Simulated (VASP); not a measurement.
Method: PBE GGA, VASP's PBE PAW potentials (set 64) (plane waves; VASP).

VASP input:

File KPOINTS:
```
Automatic mesh
0
Gamma
18 18 18
0 0 0
```

**POSCAR**
```
TiN
1
    0.0000000000     2.1200000000     2.1200000000
    2.1200000000     0.0000000000     2.1200000000
    2.1200000000     2.1200000000     0.0000000000
Ti N
1 1
Direct
  0.0000000000   0.0000000000   0.0000000000
  0.5000000000   0.5000000000   0.5000000000
```

**INCAR**
```
# general
SYSTEM  = TiN
PREC    = Accurate
ENCUT   = 400   # plane-wave cut-off (eV)
LREAL   = .FALSE.   # projection in real space or not
LASPH   = .TRUE.

# electronic loop
EDIFF   = 1E-6
NELM    = 100   # most electronic steps
ALGO    = Normal
LMAXMIX = 4   # l cut-off of mixed one-centre charges

# smearing
ISMEAR  = -1
SIGMA   = 0.1   # width (eV)

# functional
GGA     = PE   # PBE

# ions
ISIF    = 2

# output
LWAVE   = .FALSE.
LCHARG  = .FALSE.
```

POTCAR, in this order: Ti_sv N (PBE.64 set). Program: vasp_std.

At this cut-off the stress carries a Pulay error, which pulls relaxed volumes low.

Problem. Estimate the energy per atom (σ→0), pressure, band gap (on the k-mesh).

Solution. 
```json
{
 "energy per atom (σ→0)": "-9.813 eV/atom",
 "band gap (on the k-mesh)": "none (metal, semimetal or under 0.01 eV)",
 "pressure": "-2.53 GPa"
}
```

### OSZICAR
```
...
DAV:   8    -0.197284492685E+02   -0.54669E-01   -0.98845E-01  5076   0.143E+01    0.347E+00
DAV:   9    -0.196454660600E+02    0.82983E-01   -0.22669E-01  5020   0.730E+00    0.101E+00
DAV:  10    -0.196427744974E+02    0.26916E-02   -0.65684E-02  5132   0.377E+00    0.553E-01
DAV:  11    -0.196412050665E+02    0.15694E-02   -0.74828E-03  5256   0.119E+00    0.127E-01
DAV:  12    -0.196411436156E+02    0.61451E-04   -0.92907E-04  6652   0.467E-01    0.394E-02
DAV:  13    -0.196411366654E+02    0.69502E-05   -0.13627E-04  5932   0.169E-01    0.154E-02
DAV:  14    -0.196411366790E+02   -0.13604E-07   -0.78143E-06  5316   0.352E-02
   1 F= -.19641137E+02 E0= -.19626981E+02  d E =-.283118E-01
```

The structure is a typed TiN crystal. The cell was not relaxed at this level. The electron count is odd and the run is not spin-polarised, which forces a metal.
